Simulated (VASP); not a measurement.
Method: PBE GGA, VASP's PBE PAW potentials (set 64) (plane waves; VASP).

VASP input:

POSCAR:
```
Tb
1
    1.8000000000    -3.1176910000     0.0000000000
    1.8000000000     3.1176910000     0.0000000000
    0.0000000000     0.0000000000     5.6900000000
Tb
2
Direct
  0.3586475784   0.7080190882   0.2500000000
  0.6666670000   0.3333330000   0.7500000000
```

**INCAR**
```
# general
SYSTEM =Tb
PREC   =Accurate
ENCUT  =400   # plane-wave cut-off (eV)
LREAL  =F
LASPH  =T

# electronic loop
EDIFF  =1E-6
NELM   =100   # most electronic steps
ALGO   =Normal
LMAXMIX=6

# smearing
ISMEAR =1
SIGMA  =0.1   # width (eV)

# functional
GGA    =PE   # PBE

# ions
IBRION =2   # conjugate gradients
NSW    =40   # most ionic steps
ISIF   =2   # forces and stress, cell fixed
EDIFFG =-0.01   # ionic stop

# output
LWAVE  =F
LCHARG =F
```

KPOINTS:
```
Automatic mesh
0
Gamma
9 9 5
0 0 0
```

POTCAR, in this order: Tb_3 (PBE.64 set). Program: vasp_std.

Output of the run:

File OSZICAR:
```
       N       E                     dE             d eps       ncg     rms          rms(c)
DAV:   1     0.367401561138E+02    0.36740E+02   -0.78766E+03  3206   0.102E+03
DAV:   2    -0.720966702272E+01   -0.43950E+02   -0.42956E+02  3503   0.227E+02
DAV:   3    -0.905306072465E+01   -0.18434E+01   -0.17030E+01  4436   0.282E+01
DAV:   4    -0.909292132027E+01   -0.39861E-01   -0.39401E-01  3663   0.415E+00
DAV:   5    -0.909398269908E+01   -0.10614E-02   -0.10606E-02  4563   0.543E-01    0.232E+01
DAV:   6    -0.909651985479E+01   -0.25372E-02   -0.20955E-02  3879   0.122E+00    0.139E+01
DAV:   7    -0.910549225703E+01   -0.89724E-02   -0.38579E-02  3849   0.167E+00    0.222E-01
DAV:   8    -0.910518285288E+01    0.30940E-03   -0.21083E-03  3758   0.373E-01    0.592E-02
DAV:   9    -0.910518945385E+01   -0.66010E-05   -0.20303E-04  3913   0.112E-01    0.315E-02
DAV:  10    -0.910518328886E+01    0.61650E-05   -0.31566E-05  3823   0.416E-02    0.396E-02
DAV:  11    -0.910518424915E+01   -0.96029E-06   -0.43364E-06  3623   0.157E-02
   1 F= -.91051842E+01 E0= -.91058967E+01  d E =-.910518E+01
       N       E                     dE             d eps       ncg     rms          rms(c)
DAV:   1    -0.910608916791E+01   -0.90588E-03   -0.29514E-01  3208   0.522E+00    0.163E-01
DAV:   2    -0.910849892768E+01   -0.24098E-02   -0.24554E-02  3698   0.133E+00    0.569E-02
DAV:   3    -0.910850030241E+01   -0.13747E-05   -0.19727E-04  4148   0.125E-01    0.447E-02
DAV:   4    -0.910849676229E+01    0.35401E-05   -0.97611E-06  3890   0.263E-02    0.285E-02
DAV:   5    -0.910849582343E+01    0.93886E-06   -0.95717E-06  3538   0.270E-02
   2 F= -.91084958E+01 E0= -.91093924E+01  d E =-.331157E-02
       N       E                     dE             d eps       ncg     rms          rms(c)
DAV:   1    -0.909383500589E+01    0.14662E-01   -0.26562E+00  3208   0.157E+01    0.491E-01
DAV:   2    -0.911552201471E+01   -0.21687E-01   -0.22108E-01  3713   0.400E+00    0.159E-01
DAV:   3    -0.911553457112E+01   -0.12556E-04   -0.17783E-03  4133   0.375E-01    0.126E-01
DAV:   4    -0.911550442230E+01    0.30149E-04   -0.84068E-05  3905   0.767E-02    0.824E-02
DAV:   5    -0.911549490673E+01    0.95156E-05   -0.79951E-05  3518   0.779E-02    0.556E-03
DAV:   6    -0.911549509068E+01   -0.18394E-06   -0.49973E-06  3688   0.208E-02
   3 F= -.91154951E+01 E0= -.91168730E+01  d E =-.103108E-01
       N       E                     dE             d eps       ncg     rms          rms(c)
DAV:   1    -0.902888633241E+01    0.86609E-01   -0.10620E+01  3208   0.312E+01    0.970E-01
DAV:   2    -0.911578684992E+01   -0.86901E-01   -0.88657E-01  3733   0.799E+00    0.304E-01
DAV:   3    -0.911583709967E+01   -0.50250E-04   -0.71752E-03  4120   0.759E-01    0.244E-01
DAV:   4    -0.911571032283E+01    0.12678E-03   -0.32723E-04  3847   0.151E-01    0.162E-01
DAV:   5    -0.911566267339E+01    0.47649E-04   -0.28279E-04  3468   0.146E-01    0.273E-02
DAV:   6    -0.911566626007E+01   -0.35867E-05   -0.19089E-05  3928   0.369E-02    0.122E-02
DAV:   7    -0.911566596561E+01    0.29445E-06   -0.23947E-07  2049   0.478E-03
   4 F= -.91156660E+01 E0= -.91170391E+01  d E =-.104817E-01
       N       E                     dE             d eps       ncg     rms          rms(c)
DAV:   1    -0.909777195962E+01    0.17894E-01   -0.24689E+00  3208   0.151E+01    0.473E-01
DAV:   2    -0.911789011928E+01   -0.20118E-01   -0.20487E-01  3723   0.384E+00    0.149E-01
DAV:   3    -0.911790051910E+01   -0.10400E-04   -0.16098E-03  4037   0.359E-01    0.119E-01
DAV:   4    -0.911787510039E+01    0.25419E-04   -0.77847E-05  3955   0.734E-02    0.780E-02
DAV:   5    -0.911786757302E+01    0.75274E-05   -0.78724E-05  3448   0.771E-02    0.443E-03
DAV:   6    -0.911786760684E+01   -0.33819E-07   -0.49281E-06  3753   0.208E-02
   5 F= -.91178676E+01 E0= -.91194472E+01  d E =-.126834E-01
```

File OUTCAR:
```
------------------------ aborting loop because EDIFF is reached ----------------------------------------
  FORCE on cell =-STRESS in cart. coord.  units (eV):
  Direction    XX          YY          ZZ          XY          YZ          ZX
  --------------------------------------------------------------------------------------
  Total        0.1611419      0.1722366      0.0970216     -0.0001595      0.0000000      0.0000000
  in kB        4.0426981      4.3210393      2.4340598     -0.0040012      0.0000000      0.0000000
  external PRESSURE =       3.5992658 kB  Pullay stress =       0.0000000 kB
  volume of cell :       63.86
      direct lattice vectors                 reciprocal lattice vectors
     1.800000000 -3.117691000  0.000000000     0.277777778 -0.160375098  0.000000000
     1.800000000  3.117691000  0.000000000     0.277777778  0.160375098  0.000000000
     0.000000000  0.000000000  5.690000000     0.000000000  0.000000000  0.175746924
 POSITION                                       TOTAL-FORCE (eV/Angst)
 -----------------------------------------------------------------------------------
      1.86003      1.06236      1.42250        -0.000378      0.005499      0.000000
      1.85997     -1.01236      4.26750         0.000378     -0.005499      0.000000
 -----------------------------------------------------------------------------------
    total drift:                               -0.000003      0.000004     -0.000000
  FREE ENERGIE OF THE ION-ELECTRON SYSTEM (eV)
  ---------------------------------------------------
  free  energy   TOTEN  =        -9.1178676068 eV

  energy  without entropy=       -9.1226065043  energy(sigma->0) =       -9.11944724

 reached required accuracy - stopping structural energy minimisation
```
(Selected blocks of OUTCAR.)

CONTCAR:
```
Tb
   1.00000000000000
     1.8000000000000000   -3.1176910000000002    0.0000000000000000
     1.8000000000000000    3.1176910000000002    0.0000000000000000
     0.0000000000000000    0.0000000000000000    5.6900000000000004
  Tb
     2
Direct
     0.3462997494052123    0.6870505017943157    0.2500000000000000
     0.6790148289947874    0.3543015864056843    0.7500000000000000
```

### OUTCAR
```
 val. band max:        3.2005413774   @ k =  -0.0000   0.4444   0.2000

 cond. band min:       3.2704016250   @ k =  -0.2222   0.4444   0.4000


 Fermi energy:         3.2521639467

 k-point     1 :       0.0000    0.0000    0.0000
  band No.  band energies     occupation
      1     -19.6910      2.00000
      2     -19.0643      2.00000
      3     -19.0632      2.00000
      4     -18.9499      2.00000
      5     -18.9493      2.00000
      6     -18.9086      2.00000
      7      -1.6802      2.00000
      8       1.1107      2.00000
      9       4.6260     -0.00000
     10       5.0229     -0.00000
     11       5.0265     -0.00000
     12       5.3048      0.00000
     13       5.7119      0.00000

 k-point     2 :       0.1111   -0.0000    0.0000
  band No.  band energies     occupation
      1     -19.6625      2.00000
      2     -19.1240      2.00000
      3     -19.0841      2.00000
      4     -19.0133      2.00000
      5     -18.9575      2.00000
      6     -18.9218      2.00000
      7      -1.3829      2.00000
      8       1.3961      2.00000
      9       4.2424     -0.00000
     10       4.4249     -0.00000
     11       5.3091      0.00000
     12       5.3799      0.00000
     13       5.7530      0.00000

 k-point     3 :      -0.0000    0.1111    0.0000
  band No.  band energies     occupation
      1     -19.6625      2.00000
      2     -19.1240      2.00000
      3     -19.0841      2.00000
      4     -19.0133      2.00000
      5     -18.9575      2.00000
      6     -18.9218      2.00000
      7      -1.3829      2.00000
      8       1.3961      2.00000
      9       4.2424     -0.00000
     10       4.4249     -0.00000
     11       5.3091      0.00000
     12       5.3799      0.00000
     13       5.7530      0.00000

 k-point     4 :      -0.1111    0.1111    0.0000
  band No.  band energies     occupation
      1     -19.6624      2.00000
      2     -19.1247      2.00000
      3     -19.0834      2.00000
...
```

The 4f electrons are frozen in the core of the lanthanide potential, so 4f levels, which can set the real gap, and their magnetism are missing.

The compound is Tb in the hcp structure. In the starting cell atoms are displaced from their ideal sites. This run relaxes the ions in a fixed cell. Symmetry was kept, so distortions that lower it aren't found.
